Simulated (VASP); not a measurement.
# HfTiO3 (P4mm) in VASP: single point with r2SCAN

Aim: the single point of HfTiO3 with r2SCAN.

All numbers are computed with VASP 6.6.1; they aren't measurements. Logs are shortened: lines on timing, memory, paths and dates and some standing lists are left out, and cuts for length are marked.

## 1. The cell of the first run

Symmetry: P4mm, No. 99, tetragonal system. The conventional cell has a = 3.663 Å, b = 3.663 Å, c = 3.680 Å, α = 90.00°, β = 90.00°, γ = 90.00°. Hf (site symmetry 4mm) has 12 O at 2.55 to 2.64 Å and 8 Ti at 3.16 to 3.20 Å within 3.4 Å. Ti (site symmetry 4mm) has 6 O at 1.73 to 1.95 Å within 2.3 Å. O (site symmetry 4mm) has 2 Ti at 1.73 to 1.95 Å within 2.3 Å. Within 2.4 Å of O (site symmetry 2mm) lie 2 Ti at 1.83 Å.

## 2. Single point, r2SCAN

POSCAR

```
HfTiO3
1.0
    3.6631277200      0.0000000000      0.0000000000
    0.0000000000      3.6631277200      0.0000000000
    0.0000000000      0.0000000000      3.6797965500
Hf Ti O
1 1 3
Direct
    0.0000000000      0.0000000000      0.0000000000
    0.5000000000      0.5000000000      0.4900000000
    0.5000000000      0.5000000000      0.0190000000
    0.5000000000      0.0000000000      0.5170000000
    0.0000000000      0.5000000000      0.5170000000
```

INCAR.step1

```
ALGO = Normal
EDIFF = 1E-4
ENCUT = 520
GGA = PE
ISMEAR = 1
LASPH = True
LCHARG = False
LREAL = False
LWAVE = True
NBANDS = 28
NELM = 80
PREC = Accurate
SIGMA = 0.1393
```

INCAR.step2

```
ALGO = Normal
EDIFF = 1E-6
ENCUT = 520
ISIF = 2
ISMEAR = 1
ISTART = 1
LASPH = True
LCHARG = True
LELF = True
LMIXTAU = True
LREAL = False
LVHAR = True
LWAVE = False
METAGGA = R2SCAN
NBANDS = 28
NELM = 80
PREC = Accurate
SIGMA = 0.1393
```

KPOINTS

```
k-points
0
Gamma
  9 9 9
```

Potentials or basis: VASP PAW PBE potentials, release 64 (Hf_pv, Ti_sv, O).

Command:

```sh
$ cat potpaw_PBE.64/Hf_pv/POTCAR potpaw_PBE.64/Ti_sv/POTCAR potpaw_PBE.64/O/POTCAR > POTCAR
$ cp INCAR.step1 INCAR
$ mpirun -np 1 vasp_std > vasp.out
$ cp INCAR.step2 INCAR
$ mpirun -np 1 vasp_std > vasp.out
```

OUTCAR:

```text
EDIFF = 1E-6
   ENCUT = 520
   ISIF = 2
   ISMEAR = 1
   ISTART = 1
   LASPH = True
   LREAL = False
   METAGGA = R2SCAN
   NELM = 80
   PREC = Accurate

 ion  position               nearest neighbor table
   1  0.000  0.000  0.000-   4 2.55   5 2.55   5 2.55   4 2.55   3 2.59   3 2.59   3 2.59   3 2.59
                             4 2.64   5 2.64   5 2.64   4 2.64   2 3.16   2 3.16   2 3.16   2 3.16
   2  0.500  0.500  0.490-   3 1.73   4 1.83   5 1.83   4 1.83   5 1.83   3 1.95   1 3.16   1 3.16
                             1 3.16   1 3.16   1 3.20   1 3.20   1 3.20   1 3.20
   3  0.500  0.500  0.019-   2 1.73   2 1.95   1 2.59   1 2.59   1 2.59   1 2.59
   4  0.500  0.000  0.517-   2 1.83   2 1.83   1 2.55   1 2.55   1 2.64   1 2.64
   5  0.000  0.500  0.517-   2 1.83   2 1.83   1 2.55   1 2.55   1 2.64   1 2.64

  LATTYP: Found a simple tetragonal cell.
 ALAT       =     3.6631277200
 C/A-ratio  =     1.0045504365

  Lattice vectors:

 A1 = (   3.6631277200,   0.0000000000,   0.0000000000)
 A2 = (   0.0000000000,   3.6631277200,   0.0000000000)
 A3 = (   0.0000000000,   0.0000000000,   3.6797965500)

Analysis of symmetry for initial positions (statically):
=====================================================================
 Subroutine PRICEL returns:
 Original cell was already a primitive cell.

 Routine SETGRP: Setting up the symmetry group for a
 simple tetragonal supercell.

 Subroutine GETGRP returns: Found  8 space group operations
 (whereof  8 operations were pure point group operations)
 out of a pool of 16 trial point group operations.

The static configuration has the point symmetry C_4v.

Analysis of symmetry for dynamics (positions and initial velocities):
=====================================================================
 Subroutine PRICEL returns:
 Original cell was already a primitive cell.

 Routine SETGRP: Setting up the symmetry group for a
 simple tetragonal supercell.

 Subroutine GETGRP returns: Found  8 space group operations
 (whereof  8 operations were pure point group operations)
 out of a pool of 16 trial point group operations.

The dynamic configuration has the point symmetry C_4v.

 Subroutine INISYM returns: Found  8 space group operations
 (whereof  8 operations are pure point group operations),
 and found     1 'primitive' translations

----------------------------------------------------------------------------------------

                                     Primitive cell

  volume of cell :      49.3774

  direct lattice vectors                    reciprocal lattice vectors
     3.663127720  0.000000000  0.000000000     0.272990754  0.000000000  0.000000000
     0.000000000  3.663127720  0.000000000     0.000000000  0.272990754  0.000000000
     0.000000000  0.000000000  3.679796550     0.000000000  0.000000000  0.271754154

  length of vectors
     3.663127720  3.663127720  3.679796550     0.272990754  0.272990754  0.271754154

  position of ions in fractional coordinates (direct lattice)
     0.000000000  0.000000000  0.000000000
     0.500000000  0.500000000  0.490000000
     0.500000000  0.500000000  0.019000000
     0.500000000  0.000000000  0.517000000
     0.000000000  0.500000000  0.517000000

  ion indices of the primitive-cell ions
   primitive index   ion index
                 1           1
                 2           2
                 3           3
                 4           4
                 5           5

----------------------------------------------------------------------------------------

 KPOINTS: k-points

Automatic generation of k-mesh.
 Grid dimensions read from file:
 generate k-points for:    9    9    9

 Generating k-lattice:

  Cartesian coordinates                     Fractional coordinates (reciprocal lattice)
     0.030332306  0.000000000  0.000000000     0.111111111  0.000000000  0.000000000
     0.000000000  0.030332306  0.000000000     0.000000000  0.111111111  0.000000000
     0.000000000  0.000000000  0.030194906     0.000000000  0.000000000  0.111111111

  Length of vectors
     0.030332306  0.030332306  0.030194906

  Shift w.r.t. Gamma in fractional coordinates (k-lattice)
     0.000000000  0.000000000  0.000000000

 Subroutine IBZKPT returns following result:
 ===========================================

 Found     75 irreducible k-points:

 Following reciprocal coordinates:
            Coordinates               Weight
  0.000000  0.000000  0.000000      1.000000
  0.111111  0.000000  0.000000      4.000000
  0.222222  0.000000  0.000000      4.000000
  0.333333  0.000000  0.000000      4.000000
  0.444444  0.000000  0.000000      4.000000
  0.111111  0.111111  0.000000      4.000000
[... 16 lines left out ...]
  0.333333  0.111111  0.111111     16.000000
  0.444444  0.111111  0.111111     16.000000
 [... further k-points ...]
   k-points           NKPTS =     75   k-points in BZ     NKDIM =     75   number of bands    NBANDS=     28
   number of dos      NEDOS =    301   number of ions     NIONS =      5
   total plane-waves  NPLWV =  21952
   dimension x,y,z NGX =    28 NGY =   28 NGZ =   28
   dimension x,y,z NGXF=    56 NGYF=   56 NGZF=   56
   ions per type =               1   1   3
   NGX,Y,Z   is equivalent  to a cutoff of  12.71, 12.71, 12.65 a.u.
   NGXF,Y,Z  is equivalent  to a cutoff of  25.41, 25.41, 25.30 a.u.
 SYSTEM =  unknown system
   PREC   = accura    normal or accurate (medium, high low for compatibility)
   ISTART =      1    job   : 0-new  1-cont  2-samecut
   ICHARG =      0    charge: 1-file 2-atom 10-const
   ISPIN  =      1    spin polarized calculation?
   LNONCOLLINEAR =      F non collinear calculations
   LSORBIT =      F    spin-orbit coupling
   LASPH  =      T    aspherical Exc in radial PAW
   ENCUT  =  520.0 eV  38.22 Ry    6.18 a.u.   6.81  6.81  6.84*2*pi/ulx,y,z
   NELM   =     80;   NELMIN=  2; NELMDL=  0     # of ELM steps
   EDIFF  = 0.1E-05   stopping-criterion for ELM
   LREAL  =      F    real-space projection
   EDIFFG = 0.1E-04   stopping-criterion for IOM
   NSW    =      0    number of steps for IOM
   IBRION =     -1    ionic relax: 0-MD 1-quasi-New 2-CG
   NFREE  =      0    steps in history (QN), initial steepest desc. (CG)
   ISIF   =      2    stress and relaxation
   ISYM   =      2    0-nonsym 1-usesym 2-fastsym
   POTIM  = 0.5000    time-step for ionic-motion
   TEBEG  =    0.0;   TEEND  =   0.0 temperature during run
   PSTRESS=    0.0 pullay stress
   NELECT =      40.0000    total number of electrons
   NUPDOWN=      -1.0000    fix difference up-down
   EMIN   =  10.00;   EMAX   =-10.00  energy-range for DOS
   EFERMI =   0.00;   METHOD = LEGACY
   ISMEAR =     1;   SIGMA  =   0.14  broadening in eV -4-tet -1-fermi 0-gaus
   EFERMI_NEDOS =   21; number of points for ismear=-14 and -15
   IALGO  =     38    algorithm
   IMIX   =      4    mixing-type and parameters
     AMIX     =   0.40;   BMIX     =  1.00
     AMIX_MAG =   1.60;   BMIX_MAG =  1.00
  volume/ion in A,a.u.               =       9.88        66.64
  Fermi-wavevector in a.u.,A,eV,Ry     =   1.526109  2.883928 31.688082  2.329008
  Thomas-Fermi vector in A             =   2.634187
   LORBIT       =      0    0 simple, 1 ext, 2 COOP (PROOUT), +10 PAW based schemes
   METAGGA = R2SCAN    functional components
   LHFCALC =     F    Hartree Fock is set to
   AEXX    =    0.0000 exact exchange contribution
   IVDW    =     0    specifies the selected vdW correction
   LEPSILON=     F    determine dielectric tensor
   LRPA    =     F    only Hartree local field effects (RPA)
 non-spin polarized calculation
 Methfessel and Paxton  Order N= 1 SIGMA  =   0.14
  energy-cutoff  :      520.00
  volume of cell :       49.38
 maximum number of plane-waves:      1357
 NGX is ok and might be reduce to    28
   NGX = 13   NGY = 13   NGZ = 13

 number of electron      39.9999995 magnetization

 Free energy of the ion-electron system (eV)
  ---------------------------------------------------
  ext. energy  EPLUGINS =         0.00000000
  ---------------------------------------------------
  free energy    TOTEN  =       -87.03970135 eV

  energy without entropy =      -87.04163225  energy(sigma->0) =      -87.04034498

 E-fermi :  10.2474     XC(G=0): -13.3112

 val. band max:       10.2358092272   @ k =   0.1111   0.1111   0.4444
 cond. band min:      10.2479389984   @ k =   0.3333   0.2222   0.2222
 fundamental gap:      0.0121297712
 Fermi energy:        10.2473568547

 k-point     1 :       0.0000    0.0000    0.0000
  band No.  band energies     occupation
      1     -50.3439      2.00000
      2     -25.9360      2.00000
      3     -25.8239      2.00000
      4     -25.8239      2.00000
      5     -24.6036      2.00000
      6     -24.6036      2.00000
[... 20 lines left out ...]
     27      12.1921     -0.00000
     28      12.1921     -0.00000

 k-point     2 :       0.1111    0.0000    0.0000
  band No.  band energies     occupation
      1     -50.3432      2.00000
      2     -25.9334      2.00000
      3     -25.8521      2.00000
      4     -25.8209      2.00000
      5     -24.6220      2.00000
      6     -24.6046      2.00000
[... 20 lines left out ...]
     27      12.2945     -0.00000
     28      12.3030     -0.00000

 k-point     3 :       0.2222    0.0000    0.0000
  band No.  band energies     occupation
      1     -50.3415      2.00000
      2     -25.9308      2.00000
      3     -25.9188      2.00000
      4     -25.8133      2.00000
      5     -24.6671      2.00000
      6     -24.6071      2.00000
[... 20 lines left out ...]
     27      12.5988     -0.00000
     28      12.6099     -0.00000

 k-point     4 :       0.3333    0.0000    0.0000
  band No.  band energies     occupation
      1     -50.3396      2.00000
      2     -26.0032      2.00000
      3     -25.9177      2.00000
      4     -25.8046      2.00000
      5     -24.7169      2.00000
      6     -24.6100      2.00000
[... 578 lines left out ...]
     27      12.6009     -0.00000
     28      13.0486      0.00000

 k-point    23 :       0.3333    0.1111    0.1111
  band No.  band energies     occupation
      1     -50.3383      2.00000
      2     -26.0083      2.00000
      3     -25.9487      2.00000
      4     -25.8378      2.00000
      5     -24.7029      2.00000
      6     -24.6186      2.00000
[... 20 lines left out ...]
     27      12.8037     -0.00000
     28      13.8178      0.00000

 k-point    24 :       0.4444    0.1111    0.1111
  band No.  band energies     occupation
      1     -50.3371      2.00000
      2     -26.0606      2.00000
      3     -25.9465      2.00000
      4     -25.8343      2.00000
      5     -24.7275      2.00000
      6     -24.6207      2.00000
[... 20 lines left out ...]
     27      12.7424     -0.00000
     28      14.1506      0.00000

 [... further k-points ...]
[... 5 lines left out ...]
  --------------------------------------------------------------------------------------
  -------------------------------------------------------------------------------------
  Total       10.0368361     10.0368361     10.8148169      0.0000000      0.0000000      0.0000000
  in kB      325.6712980    325.6712980    350.9149123      0.0000000      0.0000000      0.0000000
  external PRESSURE =     334.0858361 kB  Pullay stress =       0.0000000 kB

 VOLUME and BASIS-vectors are now :
 -----------------------------------------------------------------------------
  energy-cutoff  :      520.00
  volume of cell :       49.38
      direct lattice vectors                 reciprocal lattice vectors
     3.663127720  0.000000000  0.000000000     0.272990754  0.000000000  0.000000000
     0.000000000  3.663127720  0.000000000     0.000000000  0.272990754  0.000000000
     0.000000000  0.000000000  3.679796550     0.000000000  0.000000000  0.271754154

 POSITION                                       TOTAL-FORCE (eV/Angst)
 -----------------------------------------------------------------------------------
      0.00000      0.00000      0.00000         0.000000     -0.000000     -0.369126
      1.83156      1.83156      1.80310         0.000000      0.000000      3.603612
      1.83156      1.83156      0.06992         0.000000     -0.000000     -3.750661
      1.83156      0.00000      1.90245         0.000000     -0.000000      0.258087
      0.00000      1.83156      1.90245        -0.000000     -0.000000      0.258087
 -----------------------------------------------------------------------------------
    total drift:                                0.000000      0.000000     -0.027633

  FREE ENERGIE OF THE ION-ELECTRON SYSTEM (eV)
  ---------------------------------------------------
  free  energy   TOTEN  =       -87.0397013468 eV

  energy  without entropy=      -87.0416322509  energy(sigma->0) =      -87.04034498
```

Run time: 7.7 min. Hardware: 1 thread of AMD EPYC 7R13 (Zen 3), shared host; peak memory 0.2 GiB.

Results:

```yaml
Free_energy: -87.0397 eV
Pressure: 33.4 GPa
Largest_force: 3.751 eV/Å
Band_gap_on_the_k_mesh: zero (band 20 reaches 10.87 eV, above the bottom of band 21 at 8.57 eV)
```

Forces on the atoms (eV/Å):
```
Hf   0.000  0.000 -0.369
Ti   0.000  0.000  3.604
O    0.000  0.000 -3.751
O    0.000  0.000  0.258
O    0.000  0.000  0.258
```

Levels at points of the mesh, in eV from the Fermi level:
| k point | band 16 | band 17 | band 18 | band 19 | band 20 | band 21 | band 22 | band 23 | band 24 | band 25 |
| --- | --- | --- | --- | --- | --- | --- | --- | --- | --- | --- |
| (0.00, 0.00, 0.00) | -6.37 | -5.02 | -5.01 | -5.01 | -1.73 | -1.68 | -1.53 | -1.33 | -1.33 | -0.24 |

Caveat: the PAW data sets were made with another functional, which shifts forces and pressure a little; spin-orbit coupling is left out, which moves the levels of the heavy elements; semilocal functionals often make such compounds metallic where correlation or magnetic order opens a gap, which also shifts bond lengths.
